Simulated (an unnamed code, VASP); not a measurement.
One calculation of TeWSe, two programs

```
CELL_PARAMETERS angstrom
3.39611 0.00000 0.00000
-1.69806 2.94112 0.00000
0.00000 0.00000 32.00000
ATOMIC_POSITIONS crystal
W 0.00000 0.00000 0.50260
Se 0.33333 0.66667 0.55358
Te 0.33333 0.66667 0.44381
```

The cell was built by a generator and needn't be a form met in nature.

Alike in both runs: functional PBE; dispersion D3(BJ); k mesh 9 × 9 × 1; occupations gaussian, width 0.02 eV; no spin polarisation.

The unnamed code relaxed the structure, and its values are those at the end. VASP's run is a single point on that final structure, the one shown.

```csv
,VASP,unnamed code
version,VASP 6.6.1,unnamed code
potentials or method,"VASP PAW PBE potentials, release 64 (W_sv, Se, Te)","scalar-relativistic, plane waves, PAW"
plane-wave cutoff (eV),520,420
valence electrons in the cell,26,46
```

```csv
,VASP,unnamed code,unnamed code less VASP
gap on the k mesh at the Fermi level (eV),1.48,1.48,+0.004
least direct gap on the mesh (eV),1.48,1.48,+0.004
rms of the force components (eV/Å),0.017,0.001,-0.0159
```

The functional is the same, so the differences come from potentials, cutoffs and numerics. The two sets of potentials don't hold the same shells in valence.

Caveats: spin-orbit coupling is left out, which moves the levels of the heavy elements.

How long it took:

|  | unnamed code | VASP |
| --- | --- | --- |
| wall time | 20 s | not given |
| run on | 1 thread | 1 core |
| processor | Intel Xeon Platinum 8488C (Sapphire Rapids) | Intel Xeon Platinum 8488C (Sapphire Rapids) |
| launch command | `dft run input.yaml --threads 1 --pin off --max-ram 3072MiB --backend cpu --events-out ev --progress --plain --runs-dir out` | `mpirun -np 1 vasp_std > vasp.out` |

Each run was timed once on a shared host, so it is rough. The unnamed code's time covers its whole relaxation, of 2 steps. The unnamed code was a development build.
